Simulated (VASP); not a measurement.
# SbAs (NiAs type) (P6_3/mmc) in VASP: single point with PBE

Aim: the single point of SbAs (NiAs type) with PBE.

All numbers are computed with VASP 6.6.1; they aren't measurements. Logs are shortened: lines on timing, memory, paths and dates and some standing lists are left out, and cuts for length are marked.

## Step 1: The cell of the first run

Symmetry: P6_3/mmc, No. 194, hexagonal system. Conventional cell: a = 2.790 Å, b = 2.790 Å, c = 8.138 Å, α = 90.00°, β = 90.00°, γ = 120.00°. Sb (site symmetry -3m) has 6 As at 2.59 Å and 6 Sb at 2.79 Å within 3.4 Å. Within 3.4 Å of As (site symmetry -6m2) lie 6 Sb at 2.59 Å and 6 As at 2.79 Å.

## Step 2: Single point, PBE

Input file INCAR:

```
PREC = Accurate
ENCUT = 500
EDIFF = 1E-6
ISMEAR = -1
SIGMA = 0.05
LREAL = F
LASPH = T
NELM = 120
ALGO = Normal
ISIF = 2
LWAVE = F
LCHARG = T
GGA = PE
LELF = T
LVHAR = T
NBANDS = 18
GGA_COMPAT = F
```

Input file KPOINTS:

```
Automatic mesh
0
Gamma
  11 11 7
```

Input file POSCAR:

```
SbAs
1.0
    2.7897540730      0.0000000000      0.0000000000
   -1.3948770365      2.4159978975      0.0000000000
    0.0000000000      0.0000000000      8.1376134975
Sb As
2 2
Direct
    0.0000000000      0.0000000000      0.0000000000
    0.0000000000      0.0000000000      0.5000000000
    0.3333333333      0.6666666667      0.2500000000
    0.6666666667      0.3333333333      0.7500000000
```

Potentials or basis: VASP PAW PBE potentials, release 64 (Sb, As).

Run with:

```console
$ cat potpaw_PBE.64/Sb/POTCAR potpaw_PBE.64/As/POTCAR > POTCAR
$ mpirun -np 1 vasp_std > vasp.out
```

OUTCAR:

```text
PREC = Accurate
   ENCUT = 500
   EDIFF = 1E-6
   ISMEAR = -1
   LREAL = F
   LASPH = T
   NELM = 120
   ISIF = 2
   GGA = PE

 ion  position               nearest neighbor table
   1  0.000  0.000  0.000-   3 2.59   4 2.59   3 2.59   4 2.59   4 2.59   3 2.59
   2  0.000  0.000  0.500-   3 2.59   4 2.59   3 2.59   4 2.59   4 2.59   3 2.59
   3  0.333  0.667  0.250-   1 2.59   2 2.59   1 2.59   2 2.59   1 2.59   2 2.59
   4  0.667  0.333  0.750-   1 2.59   2 2.59   1 2.59   2 2.59   1 2.59   2 2.59

  LATTYP: Found a hexagonal cell.
 ALAT       =     2.7897540730
 C/A-ratio  =     2.9169644652

  Lattice vectors:

 A1 = (   2.7897540730,   0.0000000000,   0.0000000000)
 A2 = (  -1.3948770365,   2.4159978975,   0.0000000000)
 A3 = (   0.0000000000,   0.0000000000,   8.1376134975)

Analysis of symmetry for initial positions (statically):
=====================================================================
 Subroutine PRICEL returns:
 Original cell was already a primitive cell.

 Routine SETGRP: Setting up the symmetry group for a
 hexagonal supercell.

 Subroutine GETGRP returns: Found 24 space group operations
 (whereof 12 operations were pure point group operations)
 out of a pool of 24 trial point group operations.

The static configuration has the point symmetry D_3d.
 The point group associated with its full space group is D_6h.

Analysis of symmetry for dynamics (positions and initial velocities):
=====================================================================
 Subroutine PRICEL returns:
 Original cell was already a primitive cell.

 Routine SETGRP: Setting up the symmetry group for a
 hexagonal supercell.

 Subroutine GETGRP returns: Found 24 space group operations
 (whereof 12 operations were pure point group operations)
 out of a pool of 24 trial point group operations.

The dynamic configuration has the point symmetry D_3d.
 The point group associated with its full space group is D_6h.

 Subroutine INISYM returns: Found 24 space group operations
 (whereof 12 operations are pure point group operations),
 and found     1 'primitive' translations

----------------------------------------------------------------------------------------

                                     Primitive cell

  volume of cell :      54.8478

  direct lattice vectors                    reciprocal lattice vectors
[... 90 lines left out ...]
   NELM   =    120;   NELMIN=  2; NELMDL= -5     # of ELM steps
   EDIFF  = 0.1E-05   stopping-criterion for ELM
   LREAL  =      F    real-space projection
   EDIFFG = 0.1E-04   stopping-criterion for IOM
   NSW    =      0    number of steps for IOM
   IBRION =     -1    ionic relax: 0-MD 1-quasi-New 2-CG
   NFREE  =      0    steps in history (QN), initial steepest desc. (CG)
   ISIF   =      2    stress and relaxation
   ISYM   =      2    0-nonsym 1-usesym 2-fastsym
   POTIM  = 0.5000    time-step for ionic-motion
   TEBEG  =    0.0;   TEEND  =   0.0 temperature during run
   PSTRESS=    0.0 pullay stress
   NELECT =      20.0000    total number of electrons
   NUPDOWN=      -1.0000    fix difference up-down
   EMIN   =  10.00;   EMAX   =-10.00  energy-range for DOS
   EFERMI =   0.00;   METHOD = LEGACY
   ISMEAR =    -1;   SIGMA  =   0.05  broadening in eV -4-tet -1-fermi 0-gaus
   EFERMI_NEDOS =   21; number of points for ismear=-14 and -15
   IALGO  =     38    algorithm
   IMIX   =      4    mixing-type and parameters
     AMIX     =   0.40;   BMIX     =  1.00
     AMIX_MAG =   1.60;   BMIX_MAG =  1.00
  volume/ion in A,a.u.               =      13.71        92.53
  Fermi-wavevector in a.u.,A,eV,Ry     =   1.169585  2.210194 18.611793  1.367928
  Thomas-Fermi vector in A             =   2.306055
   LORBIT       =      0    0 simple, 1 ext, 2 COOP (PROOUT), +10 PAW based schemes
   GGA     = PE    functional components
   LHFCALC =     F    Hartree Fock is set to
   AEXX    =    0.0000 exact exchange contribution
   IVDW    =     0    specifies the selected vdW correction
   LEPSILON=     F    determine dielectric tensor
   LRPA    =     F    only Hartree local field effects (RPA)
 non-spin polarized calculation
  energy-cutoff  :      500.00
  volume of cell :       54.85
 maximum number of plane-waves:      1405
   NGX = 11   NGY = 11   NGZ = 29

 number of electron      19.9999999 magnetization

 Free energy of the ion-electron system (eV)
  ---------------------------------------------------
  ext. energy  EPLUGINS =         0.00000000
  ---------------------------------------------------
  free energy    TOTEN  =        -6.81849236 eV

  energy without entropy =       -6.80359990  energy(sigma->0) =       -6.81104613

 E-fermi :  15.7415     XC(G=0): -12.8707

 val. band max:       15.7272781191   @ k =   0.3636  -0.0000   0.4286
 cond. band min:      15.7632213609   @ k =   0.1818   0.0909   0.4286
 fundamental gap:      0.0359432419
 Fermi energy:        15.7414636523

 k-point     1 :       0.0000    0.0000    0.0000
  band No.  band energies     occupation
      1      -3.8560      2.00000
      2      -1.4923      2.00000
      3      -1.3775      2.00000
      4       5.7697      2.00000
      5       6.0147      2.00000
      6      17.6145      0.00000
[... 481 lines left out ...]
      5       8.7915      2.00000
      6      12.5698      2.00000
[... 10 lines left out ...]
     17      23.6987      0.00000
     18      24.1444      0.00000

 [... further k-points ...]

------------------------ aborting loop because EDIFF is reached ----------------------------------------

  FORCE on cell =-STRESS in cart. coord.  units (eV):
  Direction    XX          YY          ZZ          XY          YZ          ZX
  --------------------------------------------------------------------------------------
  -------------------------------------------------------------------------------------
  Total       41.8755058     41.8755058     42.0415108      0.0000000     -0.0000000      0.0000000
  in kB     1223.2384320   1223.2384319   1228.0876533      0.0000000     -0.0000000      0.0000000
  external PRESSURE =    1224.8548391 kB  Pullay stress =       0.0000000 kB

 VOLUME and BASIS-vectors are now :
 -----------------------------------------------------------------------------
  energy-cutoff  :      500.00
  volume of cell :       54.85
      direct lattice vectors                 reciprocal lattice vectors
     2.789754073  0.000000000  0.000000000     0.358454535  0.206953822  0.000000000
    -1.394877037  2.415997898  0.000000000     0.000000000  0.413907645  0.000000000
     0.000000000  0.000000000  8.137613498     0.000000000  0.000000000  0.122886151

 POSITION                                       TOTAL-FORCE (eV/Angst)
 -----------------------------------------------------------------------------------
      0.00000      0.00000      0.00000         0.000000      0.000000      0.000000
      0.00000      0.00000      4.06881         0.000000      0.000000      0.000000
     -0.00000      1.61067      2.03440         0.000000     -0.000000      0.000000
      1.39488      0.80533      6.10321        -0.000000      0.000000     -0.000000
 -----------------------------------------------------------------------------------
    total drift:                                0.000000      0.000000      0.000000

  FREE ENERGIE OF THE ION-ELECTRON SYSTEM (eV)
  ---------------------------------------------------
  free  energy   TOTEN  =        -6.8184923601 eV

  energy  without entropy=       -6.8035999004  energy(sigma->0) =       -6.81104613
```

OSZICAR:

```text
N       E                     dE             d eps       ncg     rms          rms(c)
DAV:   1     0.986768657407E+02    0.98677E+02   -0.75976E+03  2312   0.913E+02
DAV:   2    -0.259490637477E+01   -0.10127E+03   -0.97511E+02  3118   0.173E+02
DAV:   3    -0.700925798957E+01   -0.44144E+01   -0.43630E+01  2848   0.390E+01
DAV:   4    -0.704509066507E+01   -0.35833E-01   -0.35797E-01  2884   0.396E+00
DAV:   5    -0.704536248030E+01   -0.27182E-03   -0.27180E-03  2746   0.359E-01    0.101E+01
DAV:   6    -0.688384021282E+01    0.16152E+00   -0.10361E-01  2492   0.170E+00    0.618E+00
DAV:   7    -0.682003594026E+01    0.63804E-01   -0.54331E-02  2670   0.127E+00    0.309E-01
DAV:   8    -0.681857705286E+01    0.14589E-02   -0.67786E-03  2478   0.493E-01    0.793E-02
DAV:   9    -0.681852799626E+01    0.49057E-04   -0.64036E-04  2784   0.136E-01    0.347E-02
DAV:  10    -0.681849970496E+01    0.28291E-04   -0.59331E-05  2658   0.414E-02    0.140E-02
DAV:  11    -0.681849313549E+01    0.65695E-05   -0.13504E-05  2618   0.203E-02    0.437E-03
DAV:  12    -0.681849236012E+01    0.77537E-06   -0.11502E-06  1578   0.717E-03
   1 F= -.68184924E+01 E0= -.68110461E+01  d E =-.148925E-01
```

Run time: 61 s. Hardware: 1 thread of Intel Xeon 8481C, shared host; peak memory 0.2 GiB.

Results:

| Property | Result |
| --- | --- |
| Free energy | -6.8185 eV |
| Pressure | 122.5 GPa |
| Band gap on the k mesh | zero (bands 10 and 11 overlap by 8.44 eV) |

Caveat: the cell stands under pressure; spin-orbit coupling is left out, which moves the levels of the heavy elements.

The gap in the log of VASP goes by the Fermi energy; the results here count the filled bands.